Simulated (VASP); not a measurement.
# Li12YAl3H24 (a cell with a defect): electric field gradients with r2SCAN

Li12YAl3H24 (a cell with a defect):

```
Li Y Al H
1.0
    -4.03559   -2.32995    6.34200
     4.03559   -2.32995    6.34200
     0.00000    4.65989    6.34200
Li Y Al H
12 1 3 24
Direct
  0.17985 0.85270 0.37516
  0.69125 0.37892 0.87398
  0.37516 0.17985 0.85270
  0.87398 0.69125 0.37892
  0.85270 0.37516 0.17985
  0.37892 0.87398 0.69125
  0.32015 0.64730 0.12484
  0.80875 0.12108 0.62602
  0.12484 0.32015 0.64730
  0.62602 0.80875 0.12108
  0.64730 0.12484 0.32015
  0.12108 0.62602 0.80875
  0.25000 0.25000 0.25000
  0.75000 0.75000 0.75000
  0.99730 0.99730 0.99730
  0.50270 0.50270 0.50270
  0.73076 0.56642 0.35809
  0.21495 0.06757 0.85759
  0.35809 0.73076 0.56642
  0.85759 0.21495 0.06757
  0.56642 0.35809 0.73076
  0.06757 0.85759 0.21495
  0.76924 0.93358 0.14191
  0.28505 0.43243 0.64241
  0.14191 0.76924 0.93358
  0.64241 0.28505 0.43243
  0.93358 0.14191 0.76924
  0.43243 0.64241 0.28505
  0.00095 0.14601 0.37319
  0.52620 0.68920 0.87007
  0.37319 0.00095 0.14601
  0.87007 0.52620 0.68920
  0.14601 0.37319 0.00095
  0.68920 0.87007 0.52620
  0.49905 0.35399 0.12681
  0.97380 0.81080 0.62993
  0.12681 0.49905 0.35399
  0.62993 0.97380 0.81080
  0.35399 0.12681 0.49905
  0.81080 0.62993 0.97380
```

```yaml
Program: VASP 6.6.1
Task: electric field gradients
Functional: r2SCAN
Potentials_or_basis: VASP PAW PBE potentials, release 64 (Li_sv, Y_sv, Al, H)
Cutoff: 520 eV
k_mesh: 3 × 3 × 3
Occupations: fermi-dirac, width 0.01 eV
Spin: no spin polarisation
Dipole_correction: no
Further_INCAR_settings: LREAL = Auto; ALGO = Normal; EDIFF = 1e-08; NBANDS = 66
```

| Item | Value |
| --- | --- |
| Largest force | 0.122 eV/Å |
| Band gap on the k mesh | 2.85 eV, indirect (least direct gap 3.08 eV) |

Forces in eV/Å, atoms in the order of the input:
```
Li   0.076  0.008 -0.003
Li   0.029 -0.018  0.013
Li  -0.045  0.062 -0.003
Li   0.001  0.034  0.013
Li  -0.031 -0.070 -0.003
Li  -0.030 -0.016  0.013
Li  -0.076 -0.008  0.003
Li  -0.029  0.018 -0.013
Li   0.045 -0.062  0.003
Li  -0.001 -0.034 -0.013
Li   0.031  0.070  0.003
Li   0.030  0.016 -0.013
Y    0.000  0.000  0.000
Al   0.000  0.000  0.000
Al   0.000  0.000  0.028
Al   0.000  0.000 -0.028
H    0.054  0.083 -0.046
H    0.035  0.067 -0.049
H   -0.099  0.005 -0.046
H   -0.075 -0.003 -0.049
H    0.045 -0.088 -0.046
H    0.040 -0.064 -0.049
H   -0.054 -0.083  0.046
H   -0.035 -0.067  0.049
H    0.099 -0.005  0.046
H    0.075  0.003  0.049
H   -0.045  0.088  0.046
H   -0.040  0.064  0.049
H   -0.033 -0.021  0.046
H   -0.053 -0.082  0.073
H    0.035 -0.018  0.046
H    0.098 -0.005  0.073
H   -0.002  0.039  0.046
H   -0.044  0.087  0.073
H    0.033  0.021 -0.046
H    0.053  0.082 -0.073
H   -0.035  0.018 -0.046
H   -0.098  0.005 -0.073
H    0.002 -0.039 -0.046
H    0.044 -0.087 -0.073
```

Levels at points of the mesh, in eV from the valence-band top:
| k point | band 36 | band 37 | band 38 | band 39 | band 40 | band 41 | band 42 | band 43 | band 44 | band 45 |
| --- | --- | --- | --- | --- | --- | --- | --- | --- | --- | --- |
| (0.00, 0.00, 0.00) | -1.36 | -0.65 | -0.65 | 0.00 | 0.00 | 3.14 | 3.14 | 3.17 | 5.11 | 5.35 |

Electric field gradients, principal values (V/Å²):
| atom | Vxx | Vyy | Vzz |
| --- | --- | --- | --- |
| 1 Li | -0.218 | -0.551 | 0.769 |
| 2 Li | 0.017 | 0.561 | -0.577 |
| 3 Li | -0.218 | -0.551 | 0.769 |
| 4 Li | 0.017 | 0.561 | -0.577 |
| 5 Li | -0.218 | -0.551 | 0.769 |
| 6 Li | 0.017 | 0.561 | -0.577 |
| 7 Li | -0.218 | -0.551 | 0.769 |
| 8 Li | 0.017 | 0.561 | -0.577 |
| 9 Li | -0.218 | -0.551 | 0.769 |
| 10 Li | 0.017 | 0.561 | -0.577 |
| 11 Li | -0.218 | -0.551 | 0.769 |
| 12 Li | 0.017 | 0.561 | -0.577 |
| 13 Y | 52.841 | 52.841 | -105.682 |
| 14 Al | 1.728 | 1.728 | -3.456 |
| 15 Al | -4.583 | -4.583 | 9.167 |
| 16 Al | -4.583 | -4.583 | 9.167 |
| 17 H | -2.273 | -3.355 | 5.628 |
| 18 H | -3.312 | -3.738 | 7.050 |
| 19 H | -2.273 | -3.355 | 5.628 |
| 20 H | -3.312 | -3.738 | 7.050 |
| 21 H | -2.273 | -3.355 | 5.628 |
| 22 H | -3.312 | -3.738 | 7.050 |
| 23 H | -2.273 | -3.355 | 5.628 |
| 24 H | -3.312 | -3.738 | 7.050 |
| 25 H | -2.273 | -3.355 | 5.628 |
| 26 H | -3.312 | -3.738 | 7.050 |
| 27 H | -2.273 | -3.355 | 5.628 |
| 28 H | -3.312 | -3.738 | 7.050 |
| 29 H | -1.509 | -2.259 | 3.768 |
| 30 H | -1.943 | -4.194 | 6.136 |
| 31 H | -1.509 | -2.259 | 3.768 |
| 32 H | -1.943 | -4.194 | 6.136 |
| 33 H | -1.509 | -2.259 | 3.768 |
| 34 H | -1.943 | -4.194 | 6.136 |
| 35 H | -1.509 | -2.259 | 3.768 |
| 36 H | -1.943 | -4.194 | 6.136 |
| 37 H | -1.509 | -2.259 | 3.768 |
| 38 H | -1.943 | -4.194 | 6.136 |
| 39 H | -1.509 | -2.259 | 3.768 |
| 40 H | -1.943 | -4.194 | 6.136 |

Wall time 32 min on 1 thread of Intel(R) Xeon(R) Platinum 8259CL CPU @ 2.50GHz (Skylake/Cascade Lake) (shared host), peak memory 0.62 GiB.

Caveat: the PAW data sets were made with another functional, which shifts forces and pressure a little. r2SCAN opens gaps a little over a GGA but as a rule still falls short of measured ones.
